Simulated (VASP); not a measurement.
Energy against volume of Mg2Si (antifluorite). All values below come from vdW-DF2, VASP's PBE PAW potentials (set 64) (plane waves; VASP). Run with 520 eV cut-off, 6×6×6 Γ-centred mesh, Gaussian smearing of 0.050 eV, potentials Mg Si.

```
V (Å³/atom)  E (eV/atom)
-----------  -----------
20.520          -1.21300
21.175          -1.22330
21.830          -1.22643
22.485          -1.22344
```

Q: Fit these four points and predict the energy of the run at 23.140 Å³/atom.

A: A cubic in V^(−2/3), the third-order Birch-Murnaghan form, passes through the four points with V0 = 21.82 Å³/atom and B0 = 50 GPa, and gives -1.2152 eV/atom there. The run gave -1.2152 eV/atom, -0.0 meV/atom from the fit; all five points give B0 = 50 GPa.

The compound is Mg2Si in the antifluorite structure. It was relaxed first.
